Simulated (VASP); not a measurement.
# BN in VASP: how settings move the PBE single point

The PBE single point of wurtzite BN, under +4.0 % equal strain in all directions is repeated with altered inputs. Which of them can be trusted?

Code: VASP 6.6.1. PAW datasets, plane waves. Spin-unpolarised (in the reference); all numbers are computed.

## (1) Starting point

The cell comes from an earlier relaxation with r2SCAN in another program, then strained, with the atoms relaxed again. Some of the altered inputs switch spin polarisation on.

Space group P6_3mc (No. 186), hexagonal; a = 2.646 Å, c = 4.376 Å in the conventional setting, 6.63 Å³ an atom. B has 4 N at 1.62–1.64 Å; N has 4 B at 1.62–1.64 Å.

Structure file:

```cif
data_structure
_symmetry_space_group_name_H-M 'P 1'
_symmetry_Int_Tables_number 1
_cell_length_a 2.6457
_cell_length_b 2.6457
_cell_length_c 4.3761
_cell_angle_alpha 90.000
_cell_angle_beta 90.000
_cell_angle_gamma 120.000
_cell_volume 26.53
loop_
_atom_site_label
_atom_site_type_symbol
_atom_site_fract_x
_atom_site_fract_y
_atom_site_fract_z
_atom_site_occupancy
B1 B 0.33333 0.66667 0.99966 1
B2 B 0.66667 0.33333 0.49966 1
N1 N 0.33333 0.66667 0.37534 1
N2 N 0.66667 0.33333 0.87534 1
```

## (2) The reference run

Input file INCAR:

```
ENCUT = 520.000000
SIGMA = 0.020000
EDIFF = 1.00e-07
GGA = PE
PREC = Accurate
IBRION = -1
ISIF = 2
ISMEAR = -1
NBANDS = 16
NELM = 120
NSW = 0
LASPH = .TRUE.
LCHARG = .FALSE.
LWAVE = .FALSE.
LREAL = .FALSE.
```

Input file KPOINTS:

```
KPOINTS created by Atomic Simulation Environment
0
Gamma
12 12 6
0 0 0
```

Input file POSCAR:

```
B  N
 1.0000000000000000
     2.6457079995215311    0.0000000000288676    0.0000000000000000
    -1.3228539997857653    2.2912503385669196    0.0000000000000000
     0.0000000000000000    0.0000000000000000    4.3761279552000003
 B   N
   2   2
Cartesian
 -0.0000000000166665  1.5275002257209025 -0.0014749458806350
  1.3228539997524325  0.7637501128748850  2.1865890317193650
 -0.0000000000166665  1.5275002257209025  1.6425229290806351
  1.3228539997524325  0.7637501128748850  3.8305869066806348
```

A file KPOINTS_OPT adds named points for the levels; it doesn't enter the self-consistent loop.

Potentials: the recommended PBE PAW datasets, 16 valence electrons.

Started as:

```sh
> mpirun -np 1 vasp_std
```

The closing lines of the self-consistent loop in OSZICAR:

```text
DAV:  12    -0.345490042523E+02   -0.13361E-05   -0.60265E-06  2912   0.238E-02    0.186E-03
DAV:  13    -0.345490043799E+02   -0.12758E-06   -0.19230E-07  2448   0.424E-03    0.984E-04
DAV:  14    -0.345490044115E+02   -0.31627E-07   -0.15306E-08  1216   0.122E-03
   1 F= -.34549004E+02 E0= -.34549004E+02  d E =-.126345E-12
```

It took 24 s on 1 MPI rank of Intel Xeon Platinum 8488C, shared host; peak memory 0.16 GiB.

Values of the reference: energy (σ→0) -34.5490 eV, pressure -32.19 GPa, gap on the mesh 5.41 eV.

## (3) Variant 1

Input file INCAR:

```
ENCUT = 520.000000
SIGMA = 0.020000
GGA = PE
PREC = Accurate
IBRION = -1
ISIF = 2
ISMEAR = -1
NBANDS = 16
NSW = 0
LASPH = .TRUE.
LCHARG = .FALSE.
LWAVE = .FALSE.
LREAL = .FALSE.
EDIFF = 1e-09
ISPIN = 2
MAGMOM = 2 2 2 -2
NELM = 95
```

Input file KPOINTS:

```
KPOINTS created by Atomic Simulation Environment
0
Gamma
15 15 8
0 0 0
```

POSCAR is that of step 2.

Started as:

```sh
> mpirun -np 1 vasp_std
```

Printed to the terminal (iteration lines stand in OSZICAR):

```text
POSCAR found type information on POSCAR B N
 POSCAR found :  2 types and       4 ions
 LDA part: xc-table for (Slater+PW92), standard interpolation
 POSCAR, INCAR and KPOINTS ok, starting setup
 FFT: planning ... GRIDC
 FFT: planning ... GRID_SOFT
 FFT: planning ... GRID
 WAVECAR not read
 entering main loop
```

OSZICAR:

```text
N       E                     dE             d eps       ncg     rms          rms(c)
DAV:   1     0.413510553681E+02    0.41351E+02   -0.82426E+03 12312   0.927E+02
DAV:   2    -0.294485885843E+02   -0.70800E+02   -0.65737E+02 17784   0.220E+02
DAV:   3    -0.319276783412E+02   -0.24791E+01   -0.24715E+01 13800   0.381E+01
DAV:   4    -0.319349728101E+02   -0.72945E-02   -0.72939E-02 14936   0.236E+00
DAV:   5    -0.319349958641E+02   -0.23054E-04   -0.23054E-04 13576   0.125E-01    0.171E+01
DAV:   6    -0.344386853106E+02   -0.25037E+01   -0.28513E+00 15656   0.197E+01    0.486E+00
DAV:   7    -0.345605765879E+02   -0.12189E+00   -0.10964E+00 14648   0.828E+00    0.295E+00
DAV:   8    -0.345484829098E+02    0.12094E-01   -0.74809E-02 14048   0.224E+00    0.151E+00
DAV:   9    -0.345489165967E+02   -0.43369E-03   -0.18226E-02 13304   0.121E+00    0.398E-01
DAV:  10    -0.345489133577E+02    0.32390E-05   -0.19432E-03 14616   0.444E-01    0.126E-01
DAV:  11    -0.345489297002E+02   -0.16342E-04   -0.29622E-04 15656   0.148E-01    0.612E-02
DAV:  12    -0.345489860722E+02   -0.56372E-04   -0.72857E-05 14952   0.713E-02    0.256E-02
DAV:  13    -0.345490058277E+02   -0.19755E-04   -0.19079E-05 14688   0.398E-02    0.134E-02
DAV:  14    -0.345490088039E+02   -0.29761E-05   -0.20326E-06 14912   0.130E-02    0.647E-03
DAV:  15    -0.345490090858E+02   -0.28192E-06   -0.20790E-07 15232   0.403E-03    0.321E-03
DAV:  16    -0.345490094073E+02   -0.32149E-06   -0.34943E-07 12824   0.443E-03    0.701E-04
DAV:  17    -0.345490093984E+02    0.88510E-08   -0.72353E-09 16152   0.881E-04    0.284E-04
DAV:  18    -0.345490093973E+02    0.10762E-08   -0.76678E-10  9488   0.244E-04    0.147E-04
DAV:  19    -0.345490093998E+02   -0.24512E-08   -0.56084E-10 10104   0.205E-04    0.245E-05
DAV:  20    -0.345490094005E+02   -0.66632E-09   -0.65552E-11  6144   0.717E-05
   1 F= -.34549009E+02 E0= -.34549009E+02  d E =-.257865E-12  mag=     0.0000
```

From OUTCAR:

```text
k-points           NKPTS =    192   k-points in BZ     NKDIM =    192   number of bands    NBANDS=     16

   NELECT =      16.0000    total number of electrons

   dimension x,y,z NGX =    20 NGY =   20 NGZ =   36
   dimension x,y,z NGXF=    40 NGYF=   40 NGZF=   72

  energy-cutoff  :      520.00
  volume of cell :       26.53
      direct lattice vectors                 reciprocal lattice vectors
     2.645708000  0.000000000  0.000000000     0.377970660  0.218221463  0.000000000
    -1.322854000  2.291250339  0.000000000    -0.000000000  0.436442925  0.000000000
     0.000000000  0.000000000  4.376127955     0.000000000  0.000000000  0.228512514

 k-points in reciprocal lattice and weights: KPOINTS created by Atomic Simulation Env
   0.00000000  0.00000000  0.00000000       0.001
   0.06666667 -0.00000000  0.00000000       0.003
   0.13333333  0.00000000  0.00000000       0.003
   0.20000000  0.00000000  0.00000000       0.003
   0.26666667  0.00000000  0.00000000       0.003
   0.33333333  0.00000000  0.00000000       0.003
   0.40000000 -0.00000000  0.00000000       0.003
   0.46666667 -0.00000000  0.00000000       0.003
[... 184 more k-points ...]

 E-fermi :   6.5974

 k-point     1 :       0.0000    0.0000    0.0000
  band No.  band energies     occupation
      1     -12.9505      1.00000
      2      -9.3207      1.00000
      3      -3.6779      1.00000
      4       4.2776      1.00000
      5       4.2776      1.00000
      6       5.9903      1.00000
      7       6.1540      1.00000
      8       6.1540      1.00000
      9      13.9730      0.00000
     10      14.0857      0.00000
     11      14.0857      0.00000
     12      14.3383      0.00000
     13      15.3578      0.00000
     14      17.2020      0.00000
     15      17.2020      0.00000
     16      20.9228      0.00000

 k-point     2 :       0.0667   -0.0000    0.0000
  band No.  band energies     occupation
      1     -12.8626      1.00000
      2      -9.2547      1.00000
      3      -3.5898      1.00000
      4       3.8542      1.00000
      5       4.1155      1.00000
      6       5.7927      1.00000
      7       5.9060      1.00000
      8       6.0624      1.00000
      9      13.7765      0.00000
     10      14.2526      0.00000
     11      14.2618      0.00000
     12      14.6778      0.00000
     13      15.6911      0.00000
     14      17.2232      0.00000
     15      17.4505      0.00000
     16      20.8097      0.00000

 k-point     3 :       0.1333    0.0000    0.0000
  band No.  band energies     occupation
      1     -12.6011      1.00000
      2      -9.0629      1.00000
      3      -3.3279      1.00000
      4       2.7733      1.00000
      5       3.7018      1.00000
      6       4.8604      1.00000
      7       5.6498      1.00000
      8       5.8024      1.00000
      9      13.4967      0.00000
     10      14.4819      0.00000
     11      14.7207      0.00000
     12      15.4656      0.00000
     13      16.3156      0.00000
     14      17.4999      0.00000
     15      18.1292      0.00000
     16      20.4865      0.00000

[... the tables of k-points 4 to 192 left out ...]

  Total       -5.3230642     -5.3230642     -5.3453737     -0.0000000      0.0000000     -0.0000000
  in kB     -321.4902608   -321.4902608   -322.8376599     -0.0000000      0.0000000     -0.0000000
  external PRESSURE =    -321.9393938 kB  Pullay stress =       0.0000000 kB

 POSITION                                       TOTAL-FORCE (eV/Angst)
 -----------------------------------------------------------------------------------
     -0.00000      1.52750      4.37465        -0.000000      0.000000      0.009160
      1.32285      0.76375      2.18659         0.000000     -0.000000      0.009161
     -0.00000      1.52750      1.64252        -0.000000     -0.000000     -0.009160
      1.32285      0.76375      3.83059         0.000000     -0.000000     -0.009160
 -----------------------------------------------------------------------------------
    total drift:                                0.000000      0.000000      0.000023

  FREE ENERGIE OF THE ION-ELECTRON SYSTEM (eV)
  ---------------------------------------------------
  free  energy   TOTEN  =       -34.5490094005 eV

  energy  without entropy=      -34.5490094005  energy(sigma->0) =      -34.54900940
```

Run time: 2.7 min. Hardware: 1 MPI rank of Intel Xeon Platinum 8488C, shared host; peak memory 0.24 GiB.

Changed: EDIFF = 1e-09, ISPIN = 2, MAGMOM = 2 2 2 -2, NELM = 95, mesh 15×15×8. The run ends normally. Against the reference the energy moves by less than 0.1 meV/atom. The run starts with moments and ends with 0.00 μB a cell: no net moment is left.

## (4) Variant 2

Edit INCAR of step 2 so:

```diff
@@ -15 +15,2 @@
 LREAL = .FALSE.
+BMIX = 2.0
```

KPOINTS is that of step 2.

POSCAR is that of step 2.

Started as:

```sh
> mpirun -np 1 vasp_std
```

Standard output, without the iteration lines:

```text
POSCAR found type information on POSCAR B N
 POSCAR found :  2 types and       4 ions
 LDA part: xc-table for (Slater+PW92), standard interpolation
 POSCAR, INCAR and KPOINTS ok, starting setup
 FFT: planning ... GRIDC
 FFT: planning ... GRID_SOFT
 FFT: planning ... GRID
 WAVECAR not read
 entering main loop
```

OSZICAR:

```text
N       E                     dE             d eps       ncg     rms          rms(c)
DAV:   1     0.372688920530E+02    0.37269E+02   -0.81513E+03  2432   0.956E+02
DAV:   2    -0.337598639856E+02   -0.71029E+02   -0.66116E+02  3520   0.219E+02
DAV:   3    -0.361677230615E+02   -0.24079E+01   -0.24018E+01  2768   0.374E+01
DAV:   4    -0.361746031108E+02   -0.68800E-02   -0.68795E-02  2944   0.230E+00
DAV:   5    -0.361746249592E+02   -0.21848E-04   -0.21848E-04  2696   0.120E-01    0.865E+00
DAV:   6    -0.347601653763E+02    0.14145E+01   -0.13241E+00  3024   0.105E+01    0.432E+00
DAV:   7    -0.345741224228E+02    0.18604E+00   -0.43013E-01  3128   0.514E+00    0.243E+00
DAV:   8    -0.345473303683E+02    0.26792E-01   -0.45072E-02  2960   0.188E+00    0.463E-01
DAV:   9    -0.345467866164E+02    0.54375E-03   -0.19406E-03  2792   0.521E-01    0.236E-01
DAV:  10    -0.345489933441E+02   -0.22067E-02   -0.28892E-03  2696   0.394E-01    0.637E-02
DAV:  11    -0.345489978336E+02   -0.44895E-05   -0.13621E-04  3088   0.125E-01    0.208E-02
DAV:  12    -0.345490036531E+02   -0.58194E-05   -0.21698E-05  2672   0.434E-02    0.385E-03
DAV:  13    -0.345490043182E+02   -0.66513E-06   -0.82875E-07  3176   0.784E-03    0.201E-03
DAV:  14    -0.345490044449E+02   -0.12674E-06   -0.44961E-08  1696   0.202E-03    0.445E-04
DAV:  15    -0.345490044283E+02    0.16648E-07   -0.12773E-08  1216   0.968E-04
   1 F= -.34549004E+02 E0= -.34549004E+02  d E =-.126564E-12
```

From OUTCAR:

```text
k-points           NKPTS =     76   k-points in BZ     NKDIM =     76   number of bands    NBANDS=     16

   NELECT =      16.0000    total number of electrons

   dimension x,y,z NGX =    20 NGY =   20 NGZ =   36
   dimension x,y,z NGXF=    40 NGYF=   40 NGZF=   72

  energy-cutoff  :      520.00
  volume of cell :       26.53
      direct lattice vectors                 reciprocal lattice vectors
     2.645708000  0.000000000  0.000000000     0.377970660  0.218221463  0.000000000
    -1.322854000  2.291250339  0.000000000    -0.000000000  0.436442925  0.000000000
     0.000000000  0.000000000  4.376127955     0.000000000  0.000000000  0.228512514

 k-points in reciprocal lattice and weights: KPOINTS created by Atomic Simulation Env
   0.00000000  0.00000000  0.00000000       0.001
   0.08333333  0.00000000  0.00000000       0.007
   0.16666667 -0.00000000  0.00000000       0.007
   0.25000000  0.00000000  0.00000000       0.007
   0.33333333  0.00000000  0.00000000       0.007
   0.41666667  0.00000000  0.00000000       0.007
   0.50000000  0.00000000  0.00000000       0.003
   0.08333333  0.08333333  0.00000000       0.007
[... 68 more k-points ...]

 E-fermi :   6.6264

 k-point     1 :       0.0000    0.0000    0.0000
  band No.  band energies     occupation
      1     -12.9505      2.00000
      2      -9.3206      2.00000
      3      -3.6779      2.00000
      4       4.2776      2.00000
      5       4.2776      2.00000
      6       5.9903      2.00000
      7       6.1540      2.00000
      8       6.1540      2.00000
      9      13.9730      0.00000
     10      14.0857      0.00000
     11      14.0857      0.00000
     12      14.3383      0.00000
     13      15.3578      0.00000
     14      17.2020      0.00000
     15      17.2020      0.00000
     16      20.9228      0.00000

 k-point     2 :       0.0833    0.0000    0.0000
  band No.  band energies     occupation
      1     -12.8133      2.00000
      2      -9.2180      2.00000
      3      -3.5404      2.00000
      4       3.6320      2.00000
      5       4.0304      2.00000
      6       5.6032      2.00000
      7       5.8575      2.00000
      8       6.0118      2.00000
      9      13.7110      0.00000
     10      14.3019      0.00000
     11      14.3556      0.00000
     12      14.8569      0.00000
     13      15.8467      0.00000
     14      17.2490      0.00000
     15      17.5850      0.00000
     16      20.7470      0.00000

 k-point     3 :       0.1667   -0.0000    0.0000
  band No.  band energies     occupation
      1     -12.4073      2.00000
      2      -8.9256      2.00000
      3      -3.1340      2.00000
      4       2.0962      2.00000
      5       3.4452      2.00000
      6       4.2644      2.00000
      7       5.4581      2.00000
      8       5.6257      2.00000
      9      13.3446      0.00000
     10      14.6262      0.00000
     11      15.0024      0.00000
     12      15.7611      0.00000
     13      16.6141      0.00000
     14      17.8703      0.00000
     15      18.5827      0.00000
     16      20.2787      0.00000

[... the tables of k-points 4 to 76 left out ...]

  Total       -5.3233549     -5.3233549     -5.3458012     -0.0000000     -0.0000000      0.0000000
  in kB     -321.5078184   -321.5078184   -322.8634776     -0.0000000     -0.0000000      0.0000000
  external PRESSURE =    -321.9597048 kB  Pullay stress =       0.0000000 kB

 POSITION                                       TOTAL-FORCE (eV/Angst)
 -----------------------------------------------------------------------------------
     -0.00000      1.52750      4.37465         0.000000      0.000000      0.009182
      1.32285      0.76375      2.18659         0.000000     -0.000000      0.009182
     -0.00000      1.52750      1.64252         0.000000     -0.000000     -0.009182
      1.32285      0.76375      3.83059        -0.000000      0.000000     -0.009182
 -----------------------------------------------------------------------------------
    total drift:                                0.000000      0.000000      0.000009

  FREE ENERGIE OF THE ION-ELECTRON SYSTEM (eV)
  ---------------------------------------------------
  free  energy   TOTEN  =       -34.5490044283 eV

  energy  without entropy=      -34.5490044283  energy(sigma->0) =      -34.54900443
```

It took 30 s on 1 MPI rank of Intel Xeon Platinum 8488C, shared host; peak memory 0.15 GiB.

Changed: BMIX = 2. The run ends normally. Against the reference the energy moves by less than 0.1 meV/atom. The route differs and the result agrees.

[end of part 1 of 2]
